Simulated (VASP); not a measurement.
These are PBE GGA, VASP's PBE PAW potentials (set 64) (plane waves; VASP) values and carry that method's errors.

A VASP calculation is set up with these files.

### INCAR
```
SYSTEM = GaP
EDIFF = 1E-6   # SCF stop (eV)
ISIF = 2   # forces and stress, cell fixed
ALGO = Normal   # blocked Davidson
SIGMA = 0.05   # width (eV)
LCHARG = F
ISMEAR = 0   # Gaussian
IBRION = 2   # conjugate gradients
EDIFFG = -0.01   # ionic stop
LWAVE = F
NELM = 100   # most electronic steps
PREC = Accurate
LREAL = F   # projection in real space or not
NSW = 40   # most ionic steps
LASPH = T   # aspherical one-centre terms
GGA = PE
ENCUT = 400   # plane-wave cut-off (eV)
LMAXMIX = 4
```

KPOINTS:
```
Automatic mesh
0
Gamma
6 6 6
0 0 0
```

File POSCAR:
```
GaP
1.0
  0.0000000000   2.7795000000   2.7795000000
  2.7795000000   0.0000000000   2.7795000000
  2.7795000000   2.7795000000   0.0000000000
Ga P
1 1
Direct
 -0.0125921928   0.0125921928   0.0305810398
  0.2500000000   0.2500000000   0.2500000000
```

POTCAR, in this order: Ga_d P (PBE.64 set). Program: vasp_std.

### Question
What will the output report for the number of irreducible k-points (NKPTS), number of bands (NBANDS), largest plane-wave count, number of space-group operations, FFT grid (NGX, NGY, NGZ)?

### Answer

* **number of irreducible k-points (NKPTS)**: 112
* **number of bands (NBANDS)**: 13
* **largest plane-wave count**: 797
* **number of space-group operations**: 1
* **FFT grid (NGX, NGY, NGZ)**: 28 × 28 × 28

The compound is GaP in the zinc blende structure. In the starting cell atoms are displaced from their ideal sites. This run relaxes the ions in a fixed cell.
